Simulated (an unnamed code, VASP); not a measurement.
## Cross-check of Bi between VASP and the unnamed code

Aim: how closely do two programs agree when they are given the same cell, functional and k mesh? The cell is taken from a series of runs on this material, whose earlier steps may have relaxed, scaled, displaced or heated it; both programs get it as it stands.

Program: the unnamed code. Level of theory: plane waves, with VASP 6.6.1 beside it; PBE. Results are calculated unless marked as measured.

## (1) Starting point

The cell holds 2 atoms: 2 Bi. Its edges and angles: a = 4.211 Å, b = 4.211 Å, c = 27.260 Å, α = 90.0°, β = 90.0°, γ = 120.0°. Vacuum lies along c.

Structure file:

```cif
data_structure
_symmetry_space_group_name_H-M 'P 1'
_symmetry_Int_Tables_number 1
_cell_length_a 4.2108
_cell_length_b 4.2108
_cell_length_c 27.2600
_cell_angle_alpha 90.000
_cell_angle_beta 90.000
_cell_angle_gamma 120.000
_cell_volume 418.59
loop_
_atom_site_label
_atom_site_type_symbol
_atom_site_fract_x
_atom_site_fract_y
_atom_site_fract_z
_atom_site_occupancy
Bi1 Bi 0.33333 0.66667 0.39947 1
Bi2 Bi 0.66667 0.33333 0.33420 1
```

## (2) VASP: zone-centre phonons, PBE, pair 1

Second derivatives magnify differences that forces hide, and they need a tight electronic threshold.

Lines of VASP's logs that name or quote its potential files are left out.

Contents of INCAR:

```
SYSTEM = Bi
PREC = Accurate
ENCUT = 500
EDIFF = 1E-08
NELM = 120
ISMEAR = 0
SIGMA = 0.01
LREAL = .FALSE.
ALGO = Normal
GGA = PE
NBANDS = 21
LORBIT = 11
LWAVE = .FALSE.
LCHARG = .FALSE.
ISIF = 2
IBRION = 8
LASPH = .TRUE.
GGA_COMPAT = .FALSE.
EFERMI = MIDGAP
NELMDL = -8
KPAR = 2
```

Contents of POSCAR:

```
Bi
1.0
    4.2108282917      0.0000000000      0.0000000000
   -2.1054141458      3.6466842716      0.0000000000
    0.0000000000      0.0000000000     27.2600000000
Bi
2
Direct
    0.3333333334      0.6666666668      0.3994733287
    0.6666666668      0.3333333334      0.3342023866
```

Contents of KPOINTS:

```
Automatic mesh
0
Gamma
9 9 1
0 0 0
```

PAW data sets: Bi_d (PBE family, release 64).

On the command line:

```
$ mpirun -np 2 vasp_std
```

Numbers of over 12 decimals in the logs are rounded to 6 here.

What it wrote:

```text
[banner, memory and clock lines left out]
running    2 mpi-ranks, on    1 nodes
 distrk:  each k-point on    1 cores,    2 groups
 distr:  one band on    1 cores,    1 groups

 POSCAR found type information on POSCAR Bi
 POSCAR found :  1 types and       2 ions
 LDA part: xc-table for (Slater+PW92), standard interpolation
 POSCAR, INCAR and KPOINTS ok, starting setup
 FFT: planning ... GRIDC
 FFT: planning ... GRID_SOFT
 FFT: planning ... GRID
 WAVECAR not read
 entering main loop
       N       E                     dE             d eps       ncg     rms          rms(c)
DAV:   1     0.221772624727E+03    0.22177E+03   -0.13419E+04   688   0.103E+03
DAV:   2     0.930799249787E+01   -0.21246E+03   -0.20740E+03   577   0.289E+02
DAV:   3    -0.700730318109E+01   -0.16315E+02   -0.16233E+02   602   0.100E+02
DAV:   4    -0.757819942613E+01   -0.57090E+00   -0.57070E+00   646   0.198E+01
DAV:   5    -0.759640924362E+01   -0.18210E-01   -0.18210E-01   711   0.357E+00
DAV:   6    -0.759709490572E+01   -0.68566E-03   -0.68566E-03   736   0.599E-01
DAV:   7    -0.759711630122E+01   -0.21395E-04   -0.21395E-04   725   0.761E-02
DAV:   8    -0.759711693220E+01   -0.63099E-06   -0.63064E-06   760   0.126E-02    0.147E+00
DAV:   9    -0.755406817199E+01    0.43049E-01   -0.28232E-02   574   0.112E+00    0.905E-01
DAV:  10    -0.752320374676E+01    0.30864E-01   -0.76441E-02   559   0.172E+00    0.162E-01
DAV:  11    -0.752232970141E+01    0.87405E-03   -0.66831E-03   590   0.504E-01    0.472E-02
DAV:  12    -0.752209012550E+01    0.23958E-03   -0.63829E-04   610   0.167E-01    0.318E-02
DAV:  13    -0.752190165214E+01    0.18847E-03   -0.75643E-04   579   0.118E-01    0.188E-02
DAV:  14    -0.752194919692E+01   -0.47545E-04   -0.74250E-05   645   0.414E-02    0.133E-02
[...]
DAV:  21    -0.752250143837E+01   -0.10251E-04   -0.29837E-07   552   0.290E-03    0.231E-04
DAV:  22    -0.752250686642E+01   -0.54281E-05   -0.21487E-07   438   0.148E-03    0.377E-04
DAV:  23    -0.752250759814E+01   -0.73172E-06   -0.11745E-08   479   0.109E-03    0.856E-05
DAV:  24    -0.752250790606E+01   -0.30792E-06   -0.24582E-09   453   0.332E-04    0.510E-05
DAV:  25    -0.752250810595E+01   -0.19988E-06   -0.21718E-09   435   0.258E-04    0.330E-05
DAV:  26    -0.752250813617E+01   -0.30223E-07    0.21185E-09   447   0.120E-04    0.900E-06
DAV:  27    -0.752250814953E+01   -0.13363E-07    0.23730E-09   382   0.768E-05    0.381E-06
DAV:  28    -0.752250815084E+01   -0.13115E-08    0.25287E-09   380   0.456E-05
   1 F= -.75225082E+01 E0= -.75225082E+01  d E =0.000000E+00
 Linear response reoptimize wavefunctions to high precision
DAV:   1    -0.752250815191E+01   -0.10709E-08    0.25631E-09   349   0.344E-05
DAV:   2    -0.752250815185E+01    0.61846E-10    0.25631E-09   417   0.179E-05
DAV:   3    -0.752250815195E+01   -0.10186E-09    0.25564E-09   337   0.122E-05
 Linear response DOF=           2
 Linear response progress:
  Degree of freedom:   1/  2
       N       E                     dE             d eps       ncg     rms          rms(c)
RMM:   1    -0.323521248625E+00   -0.32352E+00    0.24142E-01  2296   0.853E+00
RMM:   2    -0.331850632973E+00   -0.83294E-02   -0.23958E-02  2944   0.118E+00    0.401E-02
RMM:   3    -0.332065038064E+00   -0.21441E-03   -0.18508E-03  3110   0.330E-01    0.250E-02
RMM:   4    -0.331957630903E+00    0.10741E-03   -0.15269E-04  3170   0.107E-01    0.580E-03
RMM:   5    -0.331984138294E+00   -0.26507E-04   -0.19442E-05  3030   0.311E-02    0.243E-03
RMM:   6    -0.332004257914E+00   -0.20120E-04   -0.45732E-06  3296   0.148E-02    0.886E-04
RMM:   7    -0.332008326200E+00   -0.40683E-05   -0.85373E-07  3336   0.582E-03    0.535E-04
RMM:   8    -0.332009812198E+00   -0.14860E-05   -0.89288E-07  3321   0.260E-03    0.174E-04
RMM:   9    -0.332007472926E+00    0.23393E-05   -0.74448E-07  3368   0.840E-04    0.538E-05
RMM:  10    -0.332006693876E+00    0.77905E-06   -0.32563E-07  3403   0.337E-04    0.212E-05
RMM:  11    -0.332006903971E+00   -0.21009E-06   -0.40334E-07  3351   0.154E-04    0.700E-06
RMM:  12    -0.332006922705E+00   -0.18734E-07    0.32180E-08  3369   0.835E-05    0.292E-06
RMM:  13    -0.332006955011E+00   -0.32306E-07   -0.30182E-07  3412   0.479E-05    0.131E-06
RMM:  14    -0.332006969083E+00   -0.14072E-07   -0.18816E-07  3372   0.267E-05    0.748E-07
RMM:  15    -0.332006977460E+00   -0.83774E-08   -0.10682E-07  3195   0.156E-05    0.317E-07
RMM:  16    -0.332006977325E+00    0.13572E-09   -0.78440E-08  2648   0.840E-06    0.194E-07
 first order change of Fermi-energy  -0.80057E+00
 force on displaced ion       1 direction 1 :  -5.037  -0.000  -0.000
 Linear response progress:
  Degree of freedom:   2/  2
       N       E                     dE             d eps       ncg     rms          rms(c)
RMM:   1    -0.364744526344E+00   -0.36474E+00    0.23368E-01   670   0.845E+00
RMM:   2    -0.373894688334E+00   -0.91502E-02   -0.24189E-02   868   0.119E+00    0.558E-02
RMM:   3    -0.373866031506E+00    0.28657E-04   -0.18757E-03   916   0.340E-01    0.321E-02
RMM:   4    -0.373642795461E+00    0.22324E-03   -0.18319E-04   906   0.130E-01    0.135E-02
RMM:   5    -0.373613422040E+00    0.29373E-04    0.90387E-06   951   0.512E-02    0.574E-03
RMM:   6    -0.373673112539E+00   -0.59690E-04   -0.98584E-05   945   0.188E-02    0.180E-03
RMM:   7    -0.373689801403E+00   -0.16689E-04   -0.52352E-05   982   0.851E-03    0.927E-04
RMM:   8    -0.373700130286E+00   -0.10329E-04   -0.16180E-05   880   0.427E-03    0.465E-04
RMM:   9    -0.373708250334E+00   -0.81200E-05    0.50671E-06   889   0.257E-03    0.300E-04
RMM:  10    -0.373713051953E+00   -0.48016E-05    0.29891E-06   899   0.139E-03    0.155E-04
RMM:  11    -0.373717097529E+00   -0.40456E-05   -0.76728E-06   979   0.892E-04    0.959E-05
RMM:  12    -0.373717926671E+00   -0.82914E-06   -0.55223E-06   855   0.553E-04    0.444E-05
RMM:  13    -0.373717896911E+00    0.29760E-07   -0.32781E-06  1005   0.307E-04    0.343E-05
RMM:  14    -0.373717995597E+00   -0.98686E-07   -0.22361E-06   912   0.214E-04    0.229E-05
RMM:  15    -0.373718241993E+00   -0.24640E-06   -0.21515E-06   891   0.965E-05    0.128E-05
RMM:  16    -0.373718335062E+00   -0.93070E-07   -0.10722E-06   988   0.961E-05    0.630E-06
RMM:  17    -0.373718298960E+00    0.36103E-07   -0.50303E-07   998   0.424E-05    0.351E-06
RMM:  18    -0.373718303018E+00   -0.40584E-08   -0.57057E-07   996   0.287E-05    0.167E-06
RMM:  19    -0.373718269043E+00    0.33975E-07   -0.15828E-07   983   0.240E-05    0.788E-07
RMM:  20    -0.373718279839E+00   -0.10796E-07   -0.23307E-07   993   0.778E-06    0.408E-07
RMM:  21    -0.373718275273E+00    0.45659E-08   -0.15857E-07   836   0.627E-06    0.205E-07
RMM:  22    -0.373718271374E+00    0.38990E-08   -0.93382E-08   711   0.244E-06    0.110E-07
 first order change of Fermi-energy   0.23520E+01
 force on displaced ion       1 direction 3 :   0.000  -0.000  -8.085
 Linear response finished
```

Parts of OUTCAR (step 2):

```text
ion  position               nearest neighbor table
   1  0.333  0.667  0.399-   2 3.01   2 3.01   2 3.01
   2  0.667  0.333  0.334-   1 3.01   1 3.01   1 3.01

  LATTYP: Found a hexagonal cell.
 ALAT       =     4.2108282917
 C/A-ratio  =     6.4737857048

 Subroutine GETGRP returns: Found 12 space group operations
 (whereof  6 operations were pure point group operations)

The static configuration has the point symmetry C_3v.
 The point group associated with its full space group is D_3d.

 Found     12 irreducible k-points:

   k-points           NKPTS =     12   k-points in BZ     NKDIM =     12   number of bands    NBANDS=     21

   dimension x,y,z NGX =    32 NGY =   32 NGZ =  200
   dimension x,y,z NGXF=    64 NGYF=   64 NGZF=  400

   ENCUT  =  500.0 eV  36.75 Ry    6.06 a.u.   7.68  7.68 49.70*2*pi/ulx,y,z

   NELECT =      30.0000    total number of electrons

 k-points in reciprocal lattice and weights: Automatic mesh
   0.00000000  0.00000000  0.00000000       0.012
   0.11111111 -0.00000000  0.00000000       0.074
   0.22222222 -0.00000000  0.00000000       0.074
   0.33333333 -0.00000000  0.00000000       0.074
   0.44444444 -0.00000000  0.00000000       0.074
   0.11111111  0.11111111  0.00000000       0.074
   0.22222222  0.11111111  0.00000000       0.148
   0.33333333  0.11111111  0.00000000       0.148
   0.44444444  0.11111111  0.00000000       0.074
   0.22222222  0.22222222  0.00000000       0.074
   0.33333333  0.22222222  0.00000000       0.148
   0.33333333  0.33333333  0.00000000       0.025

 average (electrostatic) potential at core
       1-112.9425       2-112.9425

  Total        0.9674749      0.9674749     -0.0055510      0.0000000     -0.0000000      0.0000000
  in kB        3.7030428      3.7030428     -0.0212467      0.0000000     -0.0000000      0.0000000
  external PRESSURE =       2.4616129 kB  Pullay stress =       0.0000000 kB

  energy-cutoff  :      500.00
  volume of cell :      418.59
      direct lattice vectors                 reciprocal lattice vectors
     4.210828292  0.000000000  0.000000000     0.237482968  0.137110855  0.000000000
    -2.105414146  3.646684272  0.000000000     0.000000000  0.274221711  0.000000000
     0.000000000  0.000000000 27.260000000     0.000000000  0.000000000  0.036683786

 POSITION                                       TOTAL-FORCE (eV/Angst)
 -----------------------------------------------------------------------------------
      0.00000      2.43112     10.88964        -0.000000      0.000000      0.012011
      2.10541      1.21556      9.11036         0.000000     -0.000000     -0.012011
 -----------------------------------------------------------------------------------
    total drift:                               -0.000000     -0.000001     -0.000168

 Eigenvectors and eigenvalues of the dynamical matrix
 ----------------------------------------------------

   1 f  =    4.348661 THz    27.323445 2PiTHz  145.055729 cm-1    17.984610 meV
             X         Y         Z           dx          dy          dz
      0.000000  2.431123 10.889643    -0.000000    0.000000   -0.707107
      2.105414  1.215561  9.110357     0.000000    0.000000    0.707107

   2 f  =    3.432256 THz    21.565501 2PiTHz  114.487740 cm-1    14.194664 meV
             X         Y         Z           dx          dy          dz
      0.000000  2.431123 10.889643     0.429557    0.561677   -0.000000
      2.105414  1.215561  9.110357    -0.429557   -0.561677    0.000000

   3 f  =    3.432256 THz    21.565501 2PiTHz  114.487740 cm-1    14.194664 meV
             X         Y         Z           dx          dy          dz
      0.000000  2.431123 10.889643    -0.561677    0.429557    0.000000
      2.105414  1.215561  9.110357     0.561677   -0.429557    0.000000

   4 f  =    0.000000 THz     0.000000 2PiTHz    0.000001 cm-1     0.000000 meV
             X         Y         Z           dx          dy          dz
      0.000000  2.431123 10.889643    -0.000007    0.707107    0.000000
      2.105414  1.215561  9.110357    -0.000007    0.707107    0.000000

   5 f  =    0.000000 THz     0.000000 2PiTHz    0.000000 cm-1     0.000000 meV
             X         Y         Z           dx          dy          dz
      0.000000  2.431123 10.889643     0.707107    0.000007    0.000000
      2.105414  1.215561  9.110357     0.707107    0.000007    0.000000

   6 f  =    0.000000 THz     0.000000 2PiTHz    0.000000 cm-1     0.000000 meV
             X         Y         Z           dx          dy          dz
      0.000000  2.431123 10.889643     0.000000    0.000000    0.707107
      2.105414  1.215561  9.110357    -0.000000    0.000000    0.707107

 ELASTIC MODULI CONTR FROM IONIC RELAXATION (kBar)
 Direction    XX          YY          ZZ          XY          YZ          ZX
 --------------------------------------------------------------------------------
 XX         -34.3772    -12.6616    -48.1340     -0.0000    -24.2299     -0.0000
 YY         -12.6616    -34.3772    -48.1340     -0.0000     24.2299      0.0000
 ZZ         -48.1340    -48.1340    -98.5092     -0.0000      0.0000      0.0000
 XY          -0.0000     -0.0000     -0.0000    -10.8578      0.0000    -25.2259
 YZ         -24.2299     24.2299      0.0000      0.0000    -54.0705     -0.0000
 ZX          -0.0000      0.0000      0.0000    -25.2259     -0.0000    -58.6070
 --------------------------------------------------------------------------------
```

## (3) the unnamed code: zone-centre phonons, PBE, pair 1

The unnamed code runs on its PAW soft_1 files.

The same cell, functional and mesh now go to the unnamed code, which takes its cutoff from its data sets.

Contents of input.yaml:

```yaml
crystal:
  lattice:
    - [4.2108282917, 0.0, 0.0]
    - [-2.1054141458, 3.6466842716, 0.0]
    - [0.0, 0.0, 27.26]
  atoms:
    - { symbol: Bi, position: [0.3333333333, 0.6666666667, 0.3994733287] }
    - { symbol: Bi, position: [0.6666666667, 0.3333333333, 0.3342023866] }
  periodic: [true, true, false]
kpoints:
  mp_grid: { grid: [9, 9, 1] }
hamiltonian:
  xc: pbe
  pseudopotentials: { kind: paw, paw: { folder: soft_1 } }
scf:
  occupations: { method: fixed }
output:
  eigenvalues: true
phonons:
  method: dfpt
```

On the command line:

```
$ dft run input.yaml --threads 4 --pin off --max-ram 16384MiB --backend cpu --events-out ev --progress --plain --runs-dir out
```

What it wrote:

```text
Warning: crystal.symmetry: narrowed to the stabiliser of the run's FFT grids — unitary ops 12 → 6. A phonons.method: dfpt run fills in the rows of the dynamical matrix that it does not solve by its symmetry operations, which is exact only for operations that map its FFT grids onto themselves: filled in by any other, the frequencies could depend on the order in which like atoms are typed, or, by more than the grids' own error, on where the crystal sits among the grids' points. Excluded: 6 operations. The run can therefore solve more perturbations, solve them on more k-points, or both, and cost more. [rest of the remark cut]
Engine: dft, aarch64-unknown-linux-gnu
Pseudopotentials: kind: paw
Pseudopotential: Bi, paw, valence charge 15, recommended cutoff 420 eV (normal), soft_1/Bi.paw
Functional definition: PBE
  parameter kappa = 0.804
  parameter beta = 0.066725
  exchange = pbe_x(kappa = kappa, mu = beta*pi^2/3)
  correlation = pbe_c(beta = beta)
Crystal: 2 atoms, lattice volume = 418.593 Å³
Basis set: ecut = 420 eV, 8101 PW (Γ), exchange–correlation on 60×60×384 points (8 copies of the dense FFT grid, shifted against one another)
Bands: 19, of which v1, the nominal top of the filled ones, is band 15 counted from 1 (14 counted from 0)
Symmetry: 12 space group operations
k-points: 25 of 81 (irreducible under 2 space group operations, time reversal used)
Non-local potential: Bi, projectors of the file, l = 0: 2, l = 1: 2, l = 2: 2, l = 3: 1
PAW form: soft (Blöchl's): semilocal exchange-correlation on the pseudo side does not see the compensation charge
PAW one-centre angular grid: Bi, 590 points (default); XC on 64 Gauss nodes
Initial density: superposition of atomic densities (neutral atoms: chi_scale 0, normalization atom)
Initial wavefunctions: pseudopotential atomic-orbital guess
Functional: x = pbe(κ = 0.804, μ = 0.219515), c = pbe(β = 0.066725)
iter 1 solved again at ethr=9.99e-4 eV; its pass at ethr=3.10e-3 eV (dr2=3.00e-1 eV) is discarded
SCF iter   1: F=—  HF=-24798.286190 eV  |F-HF|=—  |Δ(HF+E_count)|=         —  Δρ=6.64e-3  dr2=3.05e-1  ethr=9.99e-4  ⟨swp⟩=2.0  Hψ=3307  notcnv=0  defer=38
preconditioner: auto → Resta (q_TF=auto, 1.758 Å⁻¹)  ε∞=1.6  [insulator: Δε(μ)=0.672 eV  Ē_g=6.904 eV  n_scr=32 (ndim 8)  ℏωp=5.1 eV  f_vac=0.759  ε∞_Penn≈1.6  vacuum switching on, ρ_ref=3.5e-3 e/Å³]
SCF iter   2: F=—  HF=-24798.225951 eV  |F-HF|=—  |Δ(HF+E_count)|=   6.02e-2  Δρ=3.53e-3  dr2=5.11e-2  ethr=9.99e-4  ⟨swp⟩=3.2  Hψ=748  notcnv=0  defer=48
SCF iter   3: F=—  HF=-24798.219398 eV  |F-HF|=—  |Δ(HF+E_count)|=   6.55e-3  Δρ=7.92e-4  dr2=3.78e-3  ethr=1.70e-4  ⟨swp⟩=3.2  Hψ=950  notcnv=0  defer=48
SCF iter   4: F=—  HF=-24798.219123 eV  |F-HF|=—  |Δ(HF+E_count)|=   2.75e-4  Δρ=1.85e-4  dr2=8.53e-5  ethr=1.26e-5  ⟨swp⟩=4.9  Hψ=1086  notcnv=0  defer=48
SCF iter   5: F=—  HF=-24798.219175 eV  |F-HF|=—  |Δ(HF+E_count)|=   5.24e-5  Δρ=2.29e-5  dr2=2.89e-6  ethr=2.84e-7  ⟨swp⟩=3.1  Hψ=939  notcnv=0  defer=48
SCF iter   6: F=—  HF=-24798.219112 eV  |F-HF|=—  |Δ(HF+E_count)|=   6.34e-5  Δρ=5.73e-6  dr2=1.15e-7  ethr=9.63e-9  ⟨swp⟩=3.2  Hψ=960  notcnv=0  defer=48
SCF iter   7: F=—  HF=-24798.219112 eV  |F-HF|=—  |Δ(HF+E_count)|=   1.74e-7  Δρ=2.13e-6  dr2=2.12e-8  ethr=3.83e-10  ⟨swp⟩=3.3  Hψ=1037  notcnv=0  defer=48
SCF iter   8: F=—  HF=-24798.219112 eV  |F-HF|=—  |Δ(HF+E_count)|=   6.13e-9  Δρ=3.88e-7  dr2=7.38e-10  ethr=7.06e-11  ⟨swp⟩=2.9  Hψ=1041  notcnv=0  defer=48
SCF iter   9: F=-24798.219112 eV  HF=-24798.219112 eV  |F-HF|=1.46e-11  |Δ(HF+E_count)|=  1.09e-10  Δρ=5.72e-8  dr2=1.78e-11  ethr=1.00e-12  ⟨swp⟩=23.2  Hψ=5241  notcnv=0
SCF 1 converged in 9 iterations: F = -24798.219112 eV  dr2 = 1.78e-11
  greatest PAW one-centre occupation: 0.987 electrons in one spin orbital (limit 2), on the Bi atom at site 1 (counted from 0), in its partial waves of l = 2
DFPT response loops at Γ: preconditioner auto → none (the input reference at scf.mixing.eps_inf says where Resta's filter doesn't serve); β = 0.50; Broyden in place of MSR1
SCF converged after 9 iterations
Free energy (F): -24798.219112 eV
Harris-Foulkes:  -24798.219112 eV  (|F-HF|=1.46e-11)
Internal energy: -24798.219112 eV  (E = F + TS)
E sigma→0 (E₀):  -24798.219112 eV
Fermi energy:    -3.807958 eV
--- Per-component energies (eV) ---
  E_band       = -623.028844
  E_kinetic    = 508.381531
  E_local      = -32632.743822  (includes V_loc(G=0)·N_el)
  E_nonlocal   = 815.828592
  E_hartree    = 15768.036233
  E_xc         = -301.723682
  E_vxc        = -260.208620  (∫ρ·V_xc dr)
  E_paw        = -21327.380310  (= ΣΔE_a)
  E_vpaw       = -590.359066  (= ΣTr[D̂ρ^β])
  E_aug_tail   = 0.000426  (compensation charges beyond the density's cutoff)
  E_ewald      = 12371.381920
  E_smearing   = -0.000000  (= −TS)
  E_closure    = 0.000000  (closes the sum)
  Σ components = -24798.219112   (vs F -24798.219112, Δ=0.00e0)
--- Band table (eV; the first three rows and the last of 25) ---
  k-point 0: bands = [... 11 lower, -12.6283, -5.1451, -3.8080, -3.8080, -3.2352, -1.2991, -1.2991, -0.3700]
  k-point 1: bands = [... 11 lower, -12.6500, -5.0961, -5.0482, -4.0943, -2.4458, -1.6759 (-1.6759°), -1.0866, -0.1839]
  k-point 2: bands = [... 11 lower, -12.7675, -6.3227, -5.0611, -4.6381, -3.0414, -1.1876 (-1.1875°), -0.8179, 0.1345]
  k-point 24: bands = [... 11 lower, -13.2959, -6.7875, -6.6595, -5.2935, -2.1190, -2.1133, -0.7403, 1.0714]
  ° read free of the cell's end (the report's vacuum.weakly_bound_levels)
--- Phonons (Γ-DFPT): 4 representative perturbations + reference, on 25 of 81 k-points (Σ response iterations 16) ---
  ASR residual: 1.499e-4 → 0.000e0 eV/Å²; symmetrization residual: 8.101e-6 eV/Å²
  The last average, over the group as it would stand without the narrowing to the FFT grids, took up to 2.665e-15 eV/Å² of the zone centre's force constants
  ASR residual per site (eV/Å²): 1.50e-4 1.50e-4
  Γ frequencies (cm⁻¹): 0.00 0.00 0.00 114.33 114.33 144.56
  non-analytic LO–TO correction: not included (Born effective charges unavailable; polar crystals: no LO–TO splitting at Γ)
```

Wall time 23 s (4 threads of Arm Neoverse V2, shared host); peak memory 1.2 GiB.

In the SCF lines HF is the Harris–Foulkes energy and dr2 the Hartree energy of the density residual, in eV; the loop may stop once dr2 is under the threshold and the program's other checks hold. Hψ counts applications of the Hamiltonian.

(Part 1 of 2 ends here.)

[Lines on the potential files, build, host, timing and source positions are cut from VASP's logs without a mark.]

[Logs are printed without paths, hosts, clocks, repeated set-up lines and the standing remarks that a program may print on its own settings, such as how far it seeks lower states.]

[Hosts, paths, dates, database ids (printed as entryN), source tags and the programs' standing remarks are cut or masked in the printed files.]

[VASP runs that did not converge can be left out without a line of their own.]
